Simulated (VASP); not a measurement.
Method: PBEsol GGA, VASP's PBE PAW potentials (set 64) (plane waves; VASP). For the alloy's cell: Settings: 400 eV cut-off, 4×4×7 Γ-centred mesh, tetrahedra with Blöchl corrections, potentials Cd Te Se.

```tsv
end member	E (eV/atom)	V (Å³/atom)	gap (eV)
CdSe (zinc blende)	-3.0875	28.09	0.48
CdTe (zinc blende)	-2.7442	34.08	0.66
```

An ordered cell with a fraction 0.75 of the second end member relaxes to

```cif
data_Cd8Se2Te6
_chemical_formula_sum 'Cd8 Te6 Se2'
_space_group_name_H-M_alt 'Amm2'
_space_group_IT_number 38
_space_group_name_Hall 'A 2 -2'
_cell_length_a 4.51628
_cell_length_b 9.02991
_cell_length_c 12.75930
_cell_angle_alpha 90.000
_cell_angle_beta 90.000
_cell_angle_gamma 90.000
loop_
_atom_site_label
_atom_site_type_symbol
_atom_site_symmetry_multiplicity
_atom_site_Wyckoff_symbol
_atom_site_fract_x
_atom_site_fract_y
_atom_site_fract_z
_atom_site_occupancy
Cd1 Cd 2 b 0.50000 0.50000 0.50048 1
Cd2 Cd 4 d 0.00000 0.23988 0.25440 1
Cd3 Cd 2 b 0.50000 0.50000 0.99084 1
Te1 Te 2 a 0.00000 0.00000 0.87390 1
Te2 Te 4 e 0.50000 0.25195 0.12512 1
Se1 Se 2 a 0.00000 0.00000 0.37576 1
```
(The calculation used a cell of 8 atoms; values per cell refer to that cell.)

Unless said otherwise, spin-orbit coupling is left out, though it shifts the bands of the heavy elements here.

Estimate the mixing energy, the deviation from a linear volume and the gap.

Its energy is -2.8181 eV/atom, so the mixing energy is 12 meV/atom. The volume of 32.52 Å³/atom lies -0.2 % from the linear mean. The gap is 0.34 eV against a linear mean of 0.61 eV, a bowing parameter of 1.4 eV for this ordering.
